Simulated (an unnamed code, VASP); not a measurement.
# Mo (Mo wire along [110], 5 atoms a period) in two plane-wave programs

One calculation is typed for both programs; each brings its own data sets. How far apart do they land? Of the first pair: The structure shown is the start of the unnamed-code relaxation below; VASP solves that cell, so the two are compared at the walk's first step.

Program: the unnamed code. Level of theory: plane waves, with VASP 6.6.1 beside it; PBE. Results are calculated unless marked as measured.

### 1. Set-up

The cell holds 5 atoms: 5 Mo. Cell: a = 9.960 Å, b = 9.034 Å, c = 4.469 Å, α = 90.0°, β = 90.0°, γ = 90.0°. Vacuum lies along a and b. The structure's axis is c.

### 2. The unnamed code: relaxation, PBE

The unnamed code runs on its default PAW (the set named soft_2) files.

The two programs are compared at the cell with which this relaxation starts, whose forces are those of its first step.

input.yaml reads:

```yaml
crystal:
  lattice:
    - [9.96, 0.0, 0.0]
    - [0.0, 9.034, 0.0]
    - [0.0, 0.0, 4.4689148571]
  atoms:
    - { symbol: Mo, position: [0.5, 0.376355988, 0.0] }
    - { symbol: Mo, position: [0.658634538, 0.623694646, 0.0] }
    - { symbol: Mo, position: [0.341365462, 0.376355988, 0.5] }
    - { symbol: Mo, position: [0.5, 0.623694646, 0.5] }
    - { symbol: Mo, position: [0.658634538, 0.376355988, 0.5] }
kpoints:
  mp_grid: { grid: [1, 1, 18] }
scf:
  occupations: { method: fermi_dirac, width: 0.05 }
hamiltonian:
  xc: pbe
relax:
  cell: { fix: [a, b, alpha, beta, gamma] }
  max_steps: 60
```

Started as:

```sh
$ dft run input.yaml --threads 4 --pin off --max-ram 16384MiB --backend cpu --events-out ev --progress --plain --runs-dir out
```

Numbers of over 12 decimals in the logs are rounded to 6 here.

Log:

```text
Engine: dft, aarch64-unknown-linux-gnu
Pseudopotentials: kind: paw
Pseudopotential: Mo, paw, valence charge 14, recommended cutoff 420 eV (normal), Mo.paw
Functional definition: PBE
  parameter kappa = 0.804
  parameter beta = 0.066725
  exchange = pbe_x(kappa = kappa, mu = beta*pi^2/3)
  correlation = pbe_c(beta = beta)
Crystal: 5 atoms, lattice volume = 402.107 Å³
Basis set: ecut = 420 eV, 7873 PW (Γ), exchange–correlation on 144×128×60 points (8 copies of the dense FFT grid, shifted against one another)
Bands: 42, of which v1, the nominal top of the filled ones, is band 35 counted from 1 (34 counted from 0)
Symmetry: 2 space group operations
Space group: Pm (ITA 6), of the structure as read, at distance tolerance 7.4e-5 Å
k-points: 10 of 18
Non-local potential: Mo, projectors of the file, l = 0: 3, l = 1: 2, l = 2: 2, l = 3: 1
PAW form: soft (Blöchl's): semilocal exchange-correlation on the pseudo side does not see the compensation charge
PAW one-centre angular grid: Mo, 590 points (default); XC on 64 Gauss nodes
Initial density: superposition of atomic densities (neutral atoms: chi_scale 0, normalization atom), corrected by the library's trained network
Initial wavefunctions: pseudopotential atomic-orbital guess
Functional: x = pbe(κ = 0.804, μ = 0.219515), c = pbe(β = 0.066725)
SCF iter   1: F=—  HF=-24764.483619 eV  |F-HF|=—  |Δ(HF+E_count)|=         —  Δρ=9.78e-3  dr2=7.38e-1  ethr=1.77e-3  ⟨swp⟩=7.2  Hψ=1637  notcnv=0
preconditioner: auto → LDOS  [metal: Δε(μ)=0.008 eV  Ē_g=2.231 eV  σ=0.050 eV  W_gap=0.04  n_scr=64 (ndim 8)  ℏωp=10.1 eV  f_vac=0.560  D(μ)=15.08/eV (n_scr^D=120)  β→1.0]
SCF iter   2: F=—  HF=-24764.460441 eV  |F-HF|=—  |Δ(HF+E_count)|=   2.32e-2  Δρ=7.81e-3  dr2=4.22e-1  ethr=1.05e-3  ⟨swp⟩=2.7  Hψ=700  notcnv=0
SCF iter   3: F=—  HF=-24764.438605 eV  |F-HF|=—  |Δ(HF+E_count)|=   2.18e-2  Δρ=3.12e-3  dr2=1.03e-1  ethr=6.03e-4  ⟨swp⟩=2.3  Hψ=667  notcnv=0
SCF iter   4: F=—  HF=-24764.435010 eV  |F-HF|=—  |Δ(HF+E_count)|=   3.60e-3  Δρ=1.19e-3  dr2=1.66e-2  ethr=1.47e-4  ⟨swp⟩=1.7  Hψ=427  notcnv=0
SCF iter   5: F=—  HF=-24764.434227 eV  |F-HF|=—  |Δ(HF+E_count)|=   7.83e-4  Δρ=4.95e-4  dr2=2.57e-3  ethr=2.37e-5  ⟨swp⟩=1.6  Hψ=430  notcnv=0
SCF iter   6: F=—  HF=-24764.434317 eV  |F-HF|=—  |Δ(HF+E_count)|=   9.00e-5  Δρ=2.30e-4  dr2=7.55e-4  ethr=3.67e-6  ⟨swp⟩=2.0  Hψ=522  notcnv=0
SCF iter   7: F=—  HF=-24764.434330 eV  |F-HF|=—  |Δ(HF+E_count)|=   1.33e-5  Δρ=1.11e-4  dr2=1.56e-4  ethr=1.08e-6  ⟨swp⟩=2.0  Hψ=464  notcnv=0
SCF iter   8: F=—  HF=-24764.434336 eV  |F-HF|=—  |Δ(HF+E_count)|=   5.82e-6  Δρ=5.93e-5  dr2=3.50e-5  ethr=2.23e-7  ⟨swp⟩=1.5  Hψ=451  notcnv=0
SCF iter   9: F=—  HF=-24764.434609 eV  |F-HF|=—  |Δ(HF+E_count)|=   2.74e-4  Δρ=3.36e-5  dr2=1.57e-5  ethr=4.99e-8  ⟨swp⟩=1.9  Hψ=445  notcnv=0
SCF iter  10: F=—  HF=-24764.434609 eV  |F-HF|=—  |Δ(HF+E_count)|=   3.29e-7  Δρ=1.37e-5  dr2=2.03e-6  ethr=2.24e-8  ⟨swp⟩=1.6  Hψ=428  notcnv=0
SCF iter  11: F=—  HF=-24764.434609 eV  |F-HF|=—  |Δ(HF+E_count)|=   2.06e-7  Δρ=6.29e-6  dr2=4.27e-7  ethr=2.89e-9  ⟨swp⟩=2.0  Hψ=506  notcnv=0
SCF iter  12: F=-24764.434609 eV  HF=-24764.434609 eV  |F-HF|=6.49e-9  |Δ(HF+E_count)|=   5.25e-8  Δρ=1.81e-6  dr2=2.23e-8  ethr=1.43e-10  ⟨swp⟩=4.0  Hψ=1548  notcnv=0
SCF 1 converged in 12 iterations: F = -24764.434609 eV  dr2 = 2.23e-8
  greatest PAW one-centre occupation: 0.998 electrons in one spin orbital (limit 2), on the Mo atom at site 1 (counted from 0), in its partial waves of l = 0
relax step   1: F+E_penalty+E_count = -24764.43460936 eV  Δ(F+E_penalty+E_count) = +0.000e0 eV  max|allowed force component| = 3.905e0 eV/Å  Δτ_max = 0.0000 Å  P = -7.118 GPa  Ω = 402.107 Å³  fix = [a, b, alpha, beta, gamma]  reactions: a -6.095, b -5.624 GPa; gamma +1.006 GPa/rad  (12 SCF iters, dr2 threshold 1.00e-7 eV, accepted)
[...]
relax step  42: F+E_penalty+E_count = -24767.88476543 eV  Δ(F+E_penalty+E_count) = +5.916e-6 eV  max|allowed force component| = 1.073e-2 eV/Å  Δτ_max = 0.0088 Å  P = -0.050 GPa  Ω = 369.657 Å³  energy of the carried Pulay correction = +1.505e-3 eV  fix = [a, b, alpha, beta, gamma]  (9 SCF iters, dr2 threshold 1.13e-8 eV, rejected (line search))
[...]
relax step  43: F+E_penalty+E_count = -24767.88478411 eV  Δ(F+E_penalty+E_count) = -1.276e-5 eV  max|allowed force component| = 4.086e-3 eV/Å  Δτ_max = 0.0008 Å  P = -0.035 GPa  Ω = 369.635 Å³  energy of the carried Pulay correction = +1.506e-3 eV  fix = [a, b, alpha, beta, gamma]  reactions: a +0.067, b -0.173 GPa; gamma +0.005 GPa/rad  (12 SCF iters, accepted)
[...]
relax step  44: F+E_penalty+E_count = -24767.88310862 eV  Δ(F+E_penalty+E_count) = +1.675e-3 eV  max|allowed force component| = 4.493e-3 eV/Å  Δτ_max = 0.0000 Å  P = -0.033 GPa  Ω = 369.635 Å³  fix = [a, b, alpha, beta, gamma]  reactions: a +0.071, b -0.170 GPa; gamma +0.006 GPa/rad  stress off target by 1.65e-3 GPa on what of the cell is left free  SCF on the basis re-selected at this cell (its energy is not comparable with the rows above)  (8 SCF iters)
basis re-selected at this cell: Δ(F+E_penalty+E_count) = +1.675e-3 eV, ΔP = +0.002 GPa vs the last step (what re-selecting the basis moved, of the pressure what is left beyond the Pulay correction that the steps carried, after the strain that the cell walked since its last selection, with what the two solves' SCF thresholds leave and, on support functions, any second-order correction that the steps lacked; it is no m [...]
SCF converged after 8 iterations
Free energy (F): -24767.883109 eV
Harris-Foulkes:  -24767.883109 eV  (|F-HF|=3.64e-11)
Internal energy: -24767.808000 eV  (E = F + TS)
E sigma→0 (E₀):  -24767.845554 eV
Entropy (-TS):   -0.075108 eV (-15.022 meV/atom)
Fermi energy:    1.692580 eV
--- Per-component energies (eV) ---
  E_band       = -1603.870589
  E_kinetic    = 2205.299360
  E_local      = -21393.051894  (includes V_loc(G=0)·N_el)
  E_nonlocal   = 732.060274
  E_hartree    = 9355.296019
  E_xc         = -906.996816
  E_vxc        = -1130.563868  (∫ρ·V_xc dr)
  E_paw        = -16012.143082  (= ΣΔE_a)
  E_vpaw       = -728.206722  (= ΣTr[D̂ρ^β])
  E_aug_tail   = 0.000222  (compensation charges beyond the density's cutoff)
  E_ewald      = 1251.727917
  E_smearing   = -0.075108  (= −TS)
  E_closure    = 0.000000  (closes the sum)
  Σ components = -24767.883109   (vs F -24767.883109, Δ=0.00e0)
--- Forces (eV/Å), atoms counted from 1 ---
  atom   1  Mo    -0.00224142    -0.00094658    -0.00000000
  atom   2  Mo     0.00387659    -0.00195183     0.00000000
  atom   3  Mo    -0.00184545    -0.00073714    -0.00000000
  atom   4  Mo     0.00149504     0.00449374     0.00000000
  atom   5  Mo    -0.00128344    -0.00085304    -0.00000000
  max |Σ_I F_I| component: 5.15e-6 eV/Å
--- Stress (GPa, compression-positive) ---
        0.070508      -0.005522       0.000000
       -0.005522      -0.169961      -0.000000
        0.000000      -0.000000       0.001654
  P = ⅓ Tr σ = -0.0326 GPa (-0.326 kbar)
--- Relaxed structure (43 steps of the walk, 35 accepted, 1 SCFs on fresh bases) ---
  F+E_penalty+E_count = -24767.88310862 eV   max|allowed force component| = 4.493e-3 eV/Å   (the final SCF, on the basis selected at the relaxed cell)
  cell:  # Å, volume = 369.6354 Å³
    - [9.96, 0, 0]
    - [0, 9.034, 0]
    - [0, 0, 4.108035]
  atoms:
    - { symbol: Mo, position: [0.443850, 0.437853, 1.3893802125160938e-17] }
    - { symbol: Mo, position: [0.686572, 0.450187, -6.912798306903731e-18] }
    - { symbol: Mo, position: [0.361332, 0.559432, 0.5] }
    - { symbol: Mo, position: [0.591634, 0.599845, 0.5] }
    - { symbol: Mo, position: [0.575247, 0.329140, 0.5] }
```

The job ended after 3 min (4 threads of Arm Neoverse V1, shared host; peak memory 0.65 GiB).

### 3. VASP: single point, PBE, start cell, pair 1

The same cell, functional, mesh and smearing now go to VASP, with its own data sets.

Lines of VASP's logs that name or quote its potential files are left out.

INCAR reads:

```
SYSTEM = Mo
PREC = Accurate
ENCUT = 400
EDIFF = 1E-06
NELM = 120
ISMEAR = -1
SIGMA = 0.05
LREAL = .FALSE.
ALGO = Normal
GGA = PE
NBANDS = 43
LASPH = .TRUE.
LORBIT = 11
LWAVE = .FALSE.
LCHARG = .FALSE.
ISIF = 2
GGA_COMPAT = .FALSE.
KPAR = 2
```

POSCAR reads:

```
Mo
1.0
    9.9600000000      0.0000000000      0.0000000000
    0.0000000000      9.0340000000      0.0000000000
    0.0000000000      0.0000000000      4.4689150000
Mo
5
Direct
    0.5000000000      0.3763559885      0.0000000000
    0.6586345382      0.6236945982      0.0000000000
    0.3413654618      0.3763559885      0.4999998881
    0.5000000000      0.6236945982      0.4999998881
    0.6586345382      0.3763559885      0.4999998881
```

KPOINTS reads:

```
Automatic mesh
0
Gamma
1 1 18
0 0 0
```

Potentials, in the order of the species: Mo_sv (PBE family, release 64).

Started as:

```sh
$ mpirun -np 2 vasp_std
```

Log:

```text
[banner, memory and clock lines left out]
running    2 mpi-ranks, on    1 nodes
 distrk:  each k-point on    1 cores,    2 groups
 distr:  one band on    1 cores,    1 groups

 POSCAR found type information on POSCAR Mo
 POSCAR found :  1 types and       5 ions
 LDA part: xc-table for (Slater+PW92), standard interpolation
 POSCAR, INCAR and KPOINTS ok, starting setup
 FFT: planning ... GRIDC
 FFT: planning ... GRID_SOFT
 FFT: planning ... GRID
 WAVECAR not read
 entering main loop
       N       E                     dE             d eps       ncg     rms          rms(c)
DAV:   1     0.388542912085E+03    0.38854E+03   -0.39213E+04  1340   0.110E+03
DAV:   2    -0.177011630232E+02   -0.40624E+03   -0.39422E+03  1001   0.308E+02
DAV:   3    -0.429780972428E+02   -0.25277E+02   -0.24382E+02  1146   0.504E+01
DAV:   4    -0.445406875689E+02   -0.15626E+01   -0.15228E+01  1224   0.890E+00
DAV:   5    -0.446224705748E+02   -0.81783E-01   -0.80708E-01  1192   0.173E+00    0.151E+01
DAV:   6    -0.433378735279E+02    0.12846E+01   -0.48127E+01  1224   0.278E+01    0.158E+01
DAV:   7    -0.410467955598E+02    0.22911E+01   -0.42162E+01  1213   0.204E+01    0.932E+00
DAV:   8    -0.398203088587E+02    0.12265E+01   -0.11247E+01  1256   0.111E+01    0.606E+00
DAV:   9    -0.392162613095E+02    0.60405E+00   -0.48801E+00  1256   0.710E+00    0.327E+00
DAV:  10    -0.391645916088E+02    0.51670E-01   -0.11550E+00  1224   0.437E+00    0.248E+00
DAV:  11    -0.390970795593E+02    0.67512E-01   -0.39653E-01  1240   0.296E+00    0.139E+00
DAV:  12    -0.391375473972E+02   -0.40468E-01   -0.41560E-01  1216   0.302E+00    0.201E+00
DAV:  13    -0.390787216114E+02    0.58826E-01   -0.31431E-01  1224   0.236E+00    0.376E-01
DAV:  14    -0.390815544045E+02   -0.28328E-02   -0.17828E-02  1152   0.599E-01    0.191E-01
DAV:  15    -0.390861405066E+02   -0.45861E-02   -0.41945E-03  1128   0.351E-01    0.112E-01
DAV:  16    -0.390894299922E+02   -0.32895E-02   -0.29201E-03  1128   0.231E-01    0.690E-02
DAV:  17    -0.390913109830E+02   -0.18810E-02   -0.78698E-04  1048   0.140E-01    0.269E-02
DAV:  18    -0.390921013388E+02   -0.79036E-03   -0.28999E-04  1128   0.692E-02    0.209E-02
DAV:  19    -0.390922456922E+02   -0.14435E-03   -0.78228E-05  1232   0.487E-02    0.837E-03
DAV:  20    -0.390922489265E+02   -0.32343E-05   -0.96778E-06   864   0.154E-02    0.342E-03
DAV:  21    -0.390922494633E+02   -0.53681E-06   -0.22915E-06   848   0.686E-03
   1 F= -.39092249E+02 E0= -.39030507E+02  d E =-.123484E+00
```

[end of part 1 of 2]

[Lines on the potential files, build, host, timing and source positions are cut from VASP's logs without a mark.]

[Logs are printed without paths, hosts, clocks, repeated set-up lines and the standing remarks that a program may print on its own settings, such as how far it seeks lower states.]

[Hosts, paths, dates, database ids (printed as entryN), source tags and the programs' standing remarks are cut or masked in the printed files.]

[VASP runs that did not converge can be left out without a line of their own.]
